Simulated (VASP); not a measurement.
Data:

```
CELL_PARAMETERS angstrom
     -2.51883     2.51883     4.89555
      2.51883    -2.51883     4.89555
      2.51883     2.51883    -4.89555
ATOMIC_POSITIONS crystal
  Zn 0.00000 0.00000 0.00000
  Zn 0.75000 0.25000 0.50000
  Si 0.50000 0.50000 0.00000
  Si 0.25000 0.75000 0.50000
  P  0.87500 0.86352 0.48852
  P  0.13648 0.62500 0.01148
  P  0.37500 0.38648 0.51148
  P  0.61352 0.12500 0.98852
```

Calculation: PBE GGA, VASP's PBE PAW potentials (set 64) (plane waves; VASP). Numerical set-up: 500 eV cut-off, 6×6×6 Γ-centred mesh, Gaussian smearing of 0.050 eV, potentials Zn Si P.

Energy and stress use the plane-wave basis of the starting cell.

Task: The ions, cell shape and volume at an external pressure of 45.0 GPa are relaxed. Give the cell that the relaxation ends in.

Result: 
```
CELL_PARAMETERS angstrom
     -2.46457     2.46457     4.78620
      2.46457    -2.46457     4.78620
      2.46457     2.46457    -4.78620
ATOMIC_POSITIONS crystal
  Zn 0.00000 0.00000 0.00000
  Zn 0.75000 0.25000 0.50000
  Si 0.50000 0.50000 0.00000
  Si 0.25000 0.75000 0.50000
  P  0.87500 0.86509 0.49009
  P  0.13491 0.62500 0.00991
  P  0.37500 0.38491 0.50991
  P  0.61509 0.12500 0.99009
```
Space group I-42d (122), at a tolerance of 0.03 Å.

Task: How do energy and volume change from the first to the last step?

Result: The energy (σ→0) changes by +230.4 meV/atom and the volume by -6.4 %, in 9 ionic steps.

```
step  E(σ→0) (eV)  max force (eV/Å)  pressure (GPa)  volume (Å³)
----  -----------  ----------------  --------------  -----------
1        -34.8524             0.002           30.03       124.24
2        -26.1174             0.706           95.27        99.94
3        -33.1387             0.172           44.10       116.76
4        -33.0378             0.182           44.86       116.40
5        -32.9947             0.185           45.21       116.25
6        -32.9804             0.002           45.26       116.18
7        -32.9804             0.003           45.24       116.18
8        -33.0686             0.005           44.56       116.50
9        -33.0094             0.001           45.00       116.29
```

The compound is ZnSiP2 in the chalcopyrite structure. This run relaxes it under an external pressure of 45 GPa. Symmetry was kept, so distortions that lower it aren't found.
